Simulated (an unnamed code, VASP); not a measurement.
# Cross-check of Al (111) between VASP and the unnamed code, part 2 of 2

One calculation is typed for both programs; each brings its own data sets. How far apart do they land? Of the first pair: The structure shown is the start of the unnamed-code relaxation below; VASP solves that cell, so the two are compared at the walk's first step.

VASP 6.6.1 and the unnamed code.

So far. Step 4 (Side by side): The forces differ by 0.6 meV/Å r.m.s., which is 0.8 % of the r.m.s. force of 0.072 eV/Å (both taken over all components). Where the cell holds vacuum, a pressure given here is an average over it and none of the material. Step 5 (unnamed code: relaxation, PBE with D3(BJ)): This is the run of step 2 again, met here at its other cell.

## 6. VASP: single point, PBE with D3(BJ), relaxed atoms in a fixed cell, pair 2

Level of this step: PBE with D3(BJ); plane waves and PAW (Al) (VASP).

The same cell, functional, mesh and smearing now go to VASP, with its own data sets.

The input, INCAR:

```
SYSTEM = Al
PREC = Accurate
ENCUT = 400
EDIFF = 1E-06
NELM = 120
ISMEAR = 1
SIGMA = 0.1
LREAL = .FALSE.
ALGO = Normal
GGA = PE
IVDW = 12
NBANDS = 17
LORBIT = 11
LWAVE = .FALSE.
LCHARG = .FALSE.
ISIF = 2
LDIPOL = .TRUE.
IDIPOL = 3
DIPOL = 0.5 0.5 0.5
LVHAR = .TRUE.
LASPH = .TRUE.
GGA_COMPAT = .FALSE.
NELMDL = -8
KPAR = 2
```

The input, POSCAR:

```
Al
1.0
    2.8159587629      0.0000000000      0.0000000000
   -1.4079793815      2.4386918247      0.0000000000
    0.0000000000      0.0000000000     29.7953242118
Al
7
Direct
    0.0000000000      0.0000000000      0.2676560164
    0.3333333333      0.6666666667      0.3460481743
    0.6666666667      0.3333333333      0.4226245319
    0.0000000000      0.0000000000      0.5000000000
    0.3333333333      0.6666666667      0.5773754681
    0.6666666667      0.3333333333      0.6539518257
    0.0000000000      0.0000000000      0.7323439836
```

The input, KPOINTS:

```
Automatic mesh
0
Gamma
12 12 1
0 0 0
```

The projector-augmented-wave data sets are Al (PBE family, release 64).

On the command line:

```sh
$ mpirun -np 2 vasp_std
```

Numbers of over 12 decimals in the logs are rounded to 6 here.

The log of the run:

```text
[... set-up lines as in an earlier step ...]
 entering main loop
       N       E                     dE             d eps       ncg     rms          rms(c)
DAV:   1     0.451389794339E+02    0.45139E+02   -0.60371E+03   646   0.731E+02
DAV:   2    -0.231995088560E+02   -0.68338E+02   -0.64926E+02   835   0.129E+02
DAV:   3    -0.262385790603E+02   -0.30391E+01   -0.29620E+01   912   0.280E+01
DAV:   4    -0.263486633836E+02   -0.11008E+00   -0.11002E+00  1041   0.591E+00
[...]
DAV:  24    -0.254963048916E+02   -0.89161E-05   -0.46743E-07   502   0.229E-03    0.189E-03
DAV:  25    -0.254963116550E+02   -0.67634E-05   -0.10014E-06   466   0.258E-03    0.128E-03
DAV:  26    -0.254963122194E+02   -0.56437E-06   -0.52251E-08   484   0.109E-03
   1 F= -.27602365E+02 E0= -.27602574E+02  d E =0.624785E-03
```

OUTCAR, selected parts (step 6):

```text
 Edisp (eV)   -2.10605

  Total      -0.81766    -0.81766    -0.06538     0.00000     0.00000     0.00000
  in kB      -6.40253    -6.40253    -0.51193     0.00000     0.00000     0.00000
  external pressure =       -4.44 kB  Pullay stress =        0.00 kB

 POSITION                                       TOTAL-FORCE (eV/Angst)
 -----------------------------------------------------------------------------------
      0.00000      0.00000      7.97490        -0.000000     -0.000000      0.001580
     -0.00000      1.62579     10.31062        -0.000000      0.000000      0.001160
      1.40798      0.81290     12.59223         0.000000      0.000000      0.000900
      0.00000      0.00000     14.89766        -0.000000      0.000000      0.000000
     -0.00000      1.62579     17.20309        -0.000000     -0.000000     -0.000900
      1.40798      0.81290     19.48471        -0.000000      0.000000     -0.001160
      0.00000      0.00000     21.82043        -0.000000      0.000000     -0.001580
 -----------------------------------------------------------------------------------
    total drift:                                0.000000      0.000000     -0.000000

  FREE ENERGIE OF THE ION-ELECTRON SYSTEM (eV)
  ---------------------------------------------------
  free  energy   TOTEN  =       -27.6023653338 eV

  energy  without entropy=      -27.6029901186  energy(sigma->0) =      -27.60257360

[... 2 parts as in an earlier step ...]

[... 1 further part left out ...]
[key lines of the parts left out:]
E-fermi :   2.6793
```

## 7. Differences

The two programs side by side:

| quantity | unnamed code | VASP | difference |
| --- | --- | --- | --- |
| work function, lower of the two faces (eV) | 4.07 | 4.08 | 0.00 |
| work function, higher of the two faces (eV) | 4.07 | 4.08 | 0.00 |

Where the cell holds vacuum, a pressure given here is an average over it and none of the material.

## 8. The unnamed code: relaxation, PBE

The two programs are compared at the cell with which this relaxation starts, whose forces are those of its first step.

The structure compared here is the start of the unnamed-code relaxation; VASP solves that cell, so the two are compared at the walk's first step.

The input, input.yaml:

```yaml
crystal:
  lattice:
    - [2.8581456101, 0.0, 0.0]
    - [-1.4290728051, 2.4752267061, 0.0]
    - [0.0, 0.0, 30.0019967108]
  atoms:
    - { symbol: Al, position: [0.0, 0.0, 0.2666489193] }
    - { symbol: Al, position: [0.3333333333, 0.6666666667, 0.3444326129] }
    - { symbol: Al, position: [0.6666666667, 0.3333333333, 0.4222163064] }
    - { symbol: Al, position: [0.0, 0.0, 0.5] }
    - { symbol: Al, position: [0.3333333333, 0.6666666667, 0.5777836936] }
    - { symbol: Al, position: [0.6666666667, 0.3333333333, 0.6555673871] }
    - { symbol: Al, position: [0.0, 0.0, 0.7333510807] }
hamiltonian:
  xc: pbe
kpoints:
  mp_grid: { grid: [12, 12, 1] }
scf:
  occupations: { method: methfessel_paxton, width: 0.1 }
  convergence: { dr2_threshold: 1.0e-09 }
efield:
  axis: 3
  dipole_correction: true
relax:
  f_tol: 0.01
  max_steps: 40
  constraints: [{ sites: [3] }]
output:
  write_potential: true
  write_density: true
  volumetric_format: npy
```

On the command line:

```sh
$ dft run input.yaml --threads 2 --pin off --max-ram 4096MiB --backend cpu --events-out ev --progress --plain --runs-dir out
```

The log of the run:

```text
[...]
Crystal: 7 atoms, lattice volume = 212.251 Å³
Basis set: ecut = 420 eV, 4157 PW (Γ), exchange–correlation on 40×40×432 points (8 copies of the dense FFT grid, shifted against one another)
Bands: 18, of which v1, the nominal top of the filled ones, is band 11 counted from 1 (10 counted from 0)
Symmetry: 6 space group operations
[...]
- { symbol: Al, position: [0.333333, 0.666667, 0.345348] }
    - { symbol: Al, position: [0.666667, 0.333333, 0.422048] }
    - { symbol: Al, position: [0.0, 0.0, 0.500000] }
    - { symbol: Al, position: [0.333333, 0.666667, 0.577952] }
    - { symbol: Al, position: [0.666667, 0.333333, 0.654652] }
    - { symbol: Al, position: [-1.5292165064175822e-19, -1.5292165063997508e-19, 0.732957] }
[key lines of the parts left out:]
SCF converged after 8 iterations
Free energy (F): -3761.808226 eV
Fermi energy:    2.466328 eV
Dipole field:    D = -0.000002 V/Å  (p = -0.000002 e·Å, saw-weighted, corrected)
Work function:   Φ+ = 4.0518 eV   Φ− = 4.0518 eV
```

Run time: 26 s. Hardware: 2 threads of Arm Neoverse N1, shared host; peak memory 0.39 GiB.

## 9. VASP: single point, PBE, start cell

The same cell, functional, mesh and smearing now go to VASP, with its own data sets.

Edit INCAR of step 6 so:

```diff
@@ -10,3 +10,2 @@
 GGA = PE
-IVDW = 12
 NBANDS = 17
```

The input, POSCAR:

```
Al
1.0
    2.8581456101      0.0000000000      0.0000000000
   -1.4290728051      2.4752267061      0.0000000000
    0.0000000000      0.0000000000     30.0019967108
Al
7
Direct
    0.0000000000      0.0000000000      0.2666489145
    0.3333333333      0.6666666667      0.3444326041
    0.6666666667      0.3333333333      0.4222163104
    0.0000000000      0.0000000000      0.5000000000
    0.3333333333      0.6666666667      0.5777836896
    0.6666666667      0.3333333333      0.6555673959
    0.0000000000      0.0000000000      0.7333510855
```

KPOINTS is that of step 6.

On the command line:

```sh
$ mpirun -np 2 vasp_std
```

The log of the run:

```text
[... set-up lines as in an earlier step ...]
 entering main loop
       N       E                     dE             d eps       ncg     rms          rms(c)
DAV:   1     0.441333724100E+02    0.44133E+02   -0.59638E+03   646   0.727E+02
DAV:   2    -0.228839502728E+02   -0.67017E+02   -0.64663E+02   858   0.127E+02
DAV:   3    -0.261638118584E+02   -0.32799E+01   -0.31343E+01   897   0.271E+01
DAV:   4    -0.262637309803E+02   -0.99919E-01   -0.99832E-01  1083   0.576E+00
[...]
DAV:  24    -0.255072774688E+02   -0.44915E-05   -0.26316E-07   521   0.207E-03    0.275E-03
DAV:  25    -0.255072840496E+02   -0.65808E-05   -0.86615E-07   489   0.235E-03    0.171E-03
DAV:  26    -0.255072848520E+02   -0.80243E-06   -0.52571E-08   486   0.102E-03
   1 F= -.25507285E+02 E0= -.25508234E+02  d E =0.284762E-02
```

From OUTCAR (step 9):

```text
  Total       -1.0523889     -1.0523889     -0.2304716      0.0000000      0.0000000     -0.0000000
  in kB       -7.9439653     -7.9439653     -1.7397166      0.0000000      0.0000000     -0.0000000
  external PRESSURE =      -5.8758824 kB  Pullay stress =       0.0000000 kB

 POSITION                                       TOTAL-FORCE (eV/Angst)
 -----------------------------------------------------------------------------------
      0.00000      0.00000      8.00000         0.000000     -0.000000     -0.042580
     -0.00000      1.65015     10.33367         0.000000      0.000000      0.137870
      1.42907      0.82508     12.66733        -0.000000      0.000000     -0.102510
      0.00000      0.00000     15.00100         0.000000      0.000000      0.000000
     -0.00000      1.65015     17.33466        -0.000000     -0.000000      0.102510
      1.42907      0.82508     19.66833         0.000000     -0.000000     -0.137870
      0.00000      0.00000     22.00200        -0.000000      0.000000      0.042580
 -----------------------------------------------------------------------------------
    total drift:                                0.000000     -0.000000     -0.000000

  FREE ENERGIE OF THE ION-ELECTRON SYSTEM (eV)
  ---------------------------------------------------
  free  energy   TOTEN  =       -25.5072848520 eV

  energy  without entropy=      -25.5101324691  energy(sigma->0) =      -25.50823406

[... 1 part as in an earlier step ...]

[... 2 further parts left out ...]
[key lines of the parts left out:]
E-fermi :   2.4897
```

## 10. Comparison

Forces (eV/Å; atoms numbered as in POSCAR):

| atom | unnamed code x, y, z | VASP x, y, z |
| --- | --- | --- |
| Al1 | 0.000, 0.000, -0.044 | 0.000, 0.000, -0.043 |
| Al2 | 0.000, 0.000, 0.138 | 0.000, 0.000, 0.138 |
| Al3 | 0.000, 0.000, -0.102 | 0.000, 0.000, -0.103 |
| Al4 | 0.000, 0.000, 0.000 | 0.000, 0.000, 0.000 |
| Al5 | 0.000, 0.000, 0.102 | 0.000, 0.000, 0.103 |
| Al6 | 0.000, 0.000, -0.138 | 0.000, 0.000, -0.138 |
| Al7 | 0.000, 0.000, 0.044 | 0.000, 0.000, 0.043 |

The forces differ by 0.6 meV/Å r.m.s., which is 1.1 % of the r.m.s. force of 0.055 eV/Å (both taken over all components). Where the cell holds vacuum, a pressure given here is an average over it and none of the material.

## 11. Outcome

```yaml
r_m_s_force_difference_single_point_pbe_with_d3_bj_start_cell_pair_1: 0.55 meV/Å
difference_in_work_function_lower_of_the_two_faces_single_point_pbe_with_d3_bj_relaxed_atoms_in_a_fixed_cell_pair_2: -0.0021 eV
r_m_s_force_difference_single_point_pbe_start_cell: 0.59 meV/Å
```

The r.m.s. force difference is 0.59 meV/Å (single point, PBE, start cell), within the 12 meV/Å picked in this series as the mark of a large difference. 1 further pair of this series is not shown here. Such differences can come from data sets, numerical settings and the points named under the comparisons, not from the functional's error against experiment.

[Lines on the potential files, build, host, timing and source positions are cut from VASP's logs without a mark.]

[Logs are printed without paths, hosts, clocks, repeated set-up lines and the standing remarks that a program may print on its own settings, such as how far it seeks lower states.]

[Hosts, paths, dates, database ids (printed as entryN), source tags and the programs' standing remarks are cut or masked in the printed files.]

[VASP runs that did not converge can be left out without a line of their own.]
